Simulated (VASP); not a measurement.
The input files of a VASP run:

### POSCAR
```
Sr(AlH)2
4.539480
  1.0000000000   0.0000000000   0.0000000000
 -0.5000000000   0.8660254038   0.0000000000
  0.0000000000   0.0000000000   1.0373170495
Sr Al H
1 2 2
Cartesian
  0.0000000000   0.0000000000   0.0000000000
 -0.0000005000   0.5773505579   0.5594562043
  0.5000005000   0.2886748459   0.4778608452
 -0.0000005000   0.5773505579   0.9366869226
  0.5000005000   0.2886748459   0.1006301270
```

**KPOINTS**
```
Regular mesh
0
G
 6 6 5
0 0 0
```

**INCAR**
```
SYSTEM = Sr(AlH)2
PREC = Accurate
ENCUT = 400
EDIFF = 1E-6
NELM = 100
ALGO = Normal
LREAL = .FALSE.
LASPH = .TRUE.
ISMEAR = 1
SIGMA = 0.1
GGA = PE
LMAXMIX = 4
LWAVE = .FALSE.
LCHARG = .FALSE.
ISIF = 2
```

POTCAR, in this order: Sr_sv Al H (PBE.64 set). Program: vasp_std.

Write an equivalent input for the unnamed code.

One equivalent input (not run):
Unnamed-code input:
```yaml
crystal:
  lattice:
    - [4.5394800, 0.0000000, 0.0000000]
    - [-2.2697400, 3.9313050, 0.0000000]
    - [0.0000000, 0.0000000, 4.7088800]
  atoms:
    - { symbol: Sr, position: [0.0000000, 0.0000000, 0.0000000] }
    - { symbol: Al, position: [0.3333330, 0.6666670, 0.5393300] }
    - { symbol: Al, position: [0.6666670, 0.3333330, 0.4606700] }
    - { symbol: H, position: [0.3333330, 0.6666670, 0.9029900] }
    - { symbol: H, position: [0.6666670, 0.3333330, 0.0970100] }
kpoints:
  mp_grid: { grid: [6, 6, 5] }
hamiltonian:
  xc: pbe
  pseudopotentials: { kind: paw }
scf:
  occupations: { method: methfessel_paxton, width: 0.1 }
  max_iter: 100
output: { forces: true, stress: true, eigenvalues: true }
```
What does not carry over: each code has its own PAW files, so the cut-off isn't converted (ENCUT is set for VASP's; basis.ecutwfc is left out, and the unnamed code then takes the one that its files recommend); the unnamed code stops its SCF on the density residual and VASP on the energy change (EDIFF).

The structure comes from a computed database's Al2SrH2 entry (P-3m1); how it stands against other phases isn't given here. The cell was not relaxed at this level.
